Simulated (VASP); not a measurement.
Method: modified Becke-Johnson potential (mBJ), VASP's LDA PAW potentials (set 64) (plane waves; VASP 6.6.1).

VASP ran on this input.

### POSCAR
```
SnTe
1
    0.0000000000     3.0208413781     3.0208413781
    3.0208413781     0.0000000000     3.0208413781
    3.0208413781     3.0208413781     0.0000000000
Sn Te
1 1
Direct
  0.0000000000   0.0000000000   0.0000000000
  0.5000000000   0.5000000000   0.5000000000
```

**KPOINTS_OPT**
```
k-points along high-symmetry lines
16
Line-mode
Reciprocal
  0.000000   0.000000   0.000000 ! GAMMA
  0.500000   0.000000   0.500000 ! X

  0.500000   0.000000   0.500000 ! X
  0.625000   0.250000   0.625000 ! U

  0.375000   0.375000   0.750000 ! K
  0.000000   0.000000   0.000000 ! GAMMA

  0.000000   0.000000   0.000000 ! GAMMA
  0.500000   0.500000   0.500000 ! L

  0.500000   0.500000   0.500000 ! L
  0.500000   0.250000   0.750000 ! W

  0.500000   0.250000   0.750000 ! W
  0.500000   0.000000   0.500000 ! X
```

File KPOINTS:
```
Automatic mesh
0
Gamma
8 8 8
0 0 0
```

**INCAR**
```
SYSTEM = SnTe
PREC = Accurate
ENCUT = 400
EDIFF = 1E-6
NELM = 200
ALGO = Normal
LREAL = .FALSE.
LASPH = .TRUE.
ISMEAR = 0
SIGMA = 0.05
METAGGA = MBJ
LMIXTAU = .TRUE.
LMAXMIX = 4
LWAVE = .FALSE.
LCHARG = .FALSE.
ISIF = 0
```

POTCAR, in this order: Sn_d Te (LDA.64 set). Program: vasp_std. Read from the step before: WAVECAR.

What VASP printed:

OSZICAR:
```
       N       E                     dE             d eps       ncg     rms          rms(c)
DAV:   1    -0.167666086715E+03   -0.16767E+03   -0.12381E+00  1218   0.155E+01    0.112E+00
DAV:   2    -0.167623550441E+03    0.42536E-01   -0.55633E-01   842   0.608E+00    0.215E+00
DAV:   3    -0.167566950114E+03    0.56600E-01   -0.24414E-02   976   0.148E+00    0.170E+00
DAV:   4    -0.167376595434E+03    0.19035E+00   -0.26953E-02   964   0.231E+00    0.720E-01
DAV:   5    -0.167269319286E+03    0.10728E+00   -0.38272E-03  1046   0.537E-01    0.232E-01
DAV:   6    -0.167225926255E+03    0.43393E-01   -0.72512E-03   818   0.576E-01    0.142E-01
DAV:   7    -0.167235308430E+03   -0.93822E-02   -0.23212E-03   812   0.588E-01    0.664E-02
DAV:   8    -0.167232602312E+03    0.27061E-02   -0.59395E-04   824   0.219E-01    0.402E-02
DAV:   9    -0.167230983072E+03    0.16192E-02   -0.47141E-04   812   0.181E-01    0.421E-02
DAV:  10    -0.167230959086E+03    0.23986E-04   -0.65375E-06  1294   0.172E-02    0.345E-02
DAV:  11    -0.167230951385E+03    0.77015E-05   -0.13982E-07   484   0.315E-03    0.347E-02
DAV:  12    -0.167232367065E+03   -0.14157E-02   -0.84870E-05   818   0.603E-02    0.349E-02
DAV:  13    -0.167231125104E+03    0.12420E-02   -0.60762E-06   974   0.228E-02    0.422E-02
DAV:  14    -0.167230852643E+03    0.27246E-03   -0.37131E-07   424   0.411E-03    0.426E-02
DAV:  15    -0.167230425369E+03    0.42727E-03   -0.83898E-07   454   0.106E-02    0.388E-02
DAV:  16    -0.167230557575E+03   -0.13221E-03   -0.40853E-07   466   0.615E-03    0.348E-02
DAV:  17    -0.167230818712E+03   -0.26114E-03   -0.21216E-07   418   0.631E-03    0.217E-02
DAV:  18    -0.167230727731E+03    0.90981E-04   -0.14849E-07   424   0.282E-03    0.219E-02
DAV:  19    -0.167231088627E+03   -0.36090E-03   -0.17876E-07   412   0.665E-03    0.152E-02
DAV:  20    -0.167231445130E+03   -0.35650E-03   -0.34251E-07   424   0.910E-03    0.817E-03
DAV:  21    -0.167231706029E+03   -0.26090E-03   -0.29435E-07   418   0.666E-03    0.277E-03
DAV:  22    -0.167231636061E+03    0.69968E-04   -0.86280E-08   424   0.308E-03    0.232E-03
DAV:  23    -0.167231703803E+03   -0.67742E-04   -0.46203E-08   424   0.231E-03    0.163E-03
DAV:  24    -0.167231729001E+03   -0.25198E-04   -0.27427E-08   412   0.166E-03    0.124E-03
DAV:  25    -0.167231844521E+03   -0.11552E-03   -0.26726E-08   424   0.177E-03    0.616E-04
DAV:  26    -0.167231852774E+03   -0.82527E-05   -0.71136E-09   412   0.794E-04    0.329E-04
DAV:  27    -0.167231868697E+03   -0.15923E-04   -0.32846E-09   424   0.517E-04    0.209E-04
DAV:  28    -0.167231870721E+03   -0.20240E-05   -0.16887E-09   418   0.549E-04    0.281E-04
DAV:  29    -0.167231895262E+03   -0.24541E-04   -0.11480E-09   424   0.263E-04    0.134E-04
DAV:  30    -0.167231892009E+03    0.32526E-05   -0.69449E-10   412   0.192E-04    0.145E-04
DAV:  31    -0.167231896155E+03   -0.41462E-05   -0.24159E-10   424   0.108E-04    0.884E-05
DAV:  32    -0.167231893551E+03    0.26043E-05   -0.14114E-10   412   0.112E-04    0.544E-05
DAV:  33    -0.167231894249E+03   -0.69828E-06   -0.80703E-11   424   0.576E-05
   1 F= -.16723189E+03 E0= -.16723160E+03  d E =-.594237E-03
       N       E                     dE             ncg
       N       E                     dE             ncg
       N       E                     dE             ncg
       N       E                     dE             ncg
```

**OUTCAR**
```
------------------------ aborting loop because EDIFF is reached ----------------------------------------
  volume of cell :       55.13
      direct lattice vectors                 reciprocal lattice vectors
     0.000000000  3.020841378  3.020841378    -0.165516801  0.165516801  0.165516801
     3.020841378  0.000000000  3.020841378     0.165516801 -0.165516801  0.165516801
     3.020841378  3.020841378  0.000000000     0.165516801  0.165516801 -0.165516801
 POSITION                                       TOTAL-FORCE (eV/Angst)
 -----------------------------------------------------------------------------------
      0.00000      0.00000      0.00000        -0.000000      0.000000     -0.000000
      3.02084      3.02084      3.02084         0.000000     -0.000000      0.000000
 -----------------------------------------------------------------------------------
    total drift:                               -0.000000      0.000000      0.000000
  FREE ENERGIE OF THE ION-ELECTRON SYSTEM (eV)
  ---------------------------------------------------
  free  energy   TOTEN  =      -167.2318942494 eV

  energy  without entropy=     -167.2313000123  energy(sigma->0) =     -167.23159713

     CMBJ =    1.0000

     CMBJA=   -0.0120

     CMBJB=    1.0230

     CMBJE=    0.5000

    CMBJ =    1.1931
```
(Selected blocks of OUTCAR.)

OUTCAR:
```
 val. band max:        8.7142628182   @ k =  -0.2500   0.1250   0.0000

 cond. band min:       8.9898858332   @ k =   0.5000   0.0000   0.0000


 Fermi energy:         8.9824627800

 k-point     1 :       0.0000    0.0000    0.0000
  band No.  band energies     occupation
      1     -14.0609      2.00000
      2     -14.0609      2.00000
      3     -14.0065      2.00000
      4     -14.0065      2.00000
      5     -14.0063      2.00000
      6      -5.0521      2.00000
      7       4.8970      2.00000
      8       6.0921      2.00000
      9       6.0921      2.00000
     10       6.0923      2.00000
     11      12.5895      0.00000
     12      12.5895      0.00000
     13      12.5925      0.00000
     14      13.2891      0.00000

 k-point     2 :       0.1250    0.0000    0.0000
  band No.  band energies     occupation
      1     -14.0620      2.00000
      2     -14.0620      2.00000
      3     -14.0061      2.00000
      4     -14.0053      2.00000
      5     -14.0051      2.00000
      6      -4.8971      2.00000
      7       3.5997      2.00000
      8       6.1179      2.00000
      9       6.1179      2.00000
     10       7.1353      2.00000
     11      11.6683      0.00000
     12      11.6709      0.00000
     13      11.8313      0.00000
     14      13.4214      0.00000

 k-point     3 :       0.2500    0.0000    0.0000
  band No.  band energies     occupation
      1     -14.0646      2.00000
      2     -14.0646      2.00000
      3     -14.0054      2.00000
      4     -14.0022      2.00000
      5     -14.0020      2.00000
      6      -4.4557      2.00000
      7       1.8782      2.00000
      8       6.2099      2.00000
      9       6.2101      2.00000
     10       8.1049      2.00000
     11      10.3625      0.00000
     12      10.3653      0.00000
     13      10.7409      0.00000
     14      14.0340      0.00000

 k-point     4 :       0.3750    0.0000    0.0000
  band No.  band energies     occupation
...
```

mBJ is a potential without an energy functional, so only the levels count. The band edges printed above are those of the 8×8×8 mesh alone and suggest a gap that isn't there: with the k-points along the lines counted too, this compressed cell is a metal at this level. Unless said otherwise, spin-orbit coupling is left out, though it shifts the bands of the heavy elements here.

The compound is SnTe in the rock salt structure, which distorts at low temperature. This cell is one point of a volume scan, at 0.91 of the reference volume.
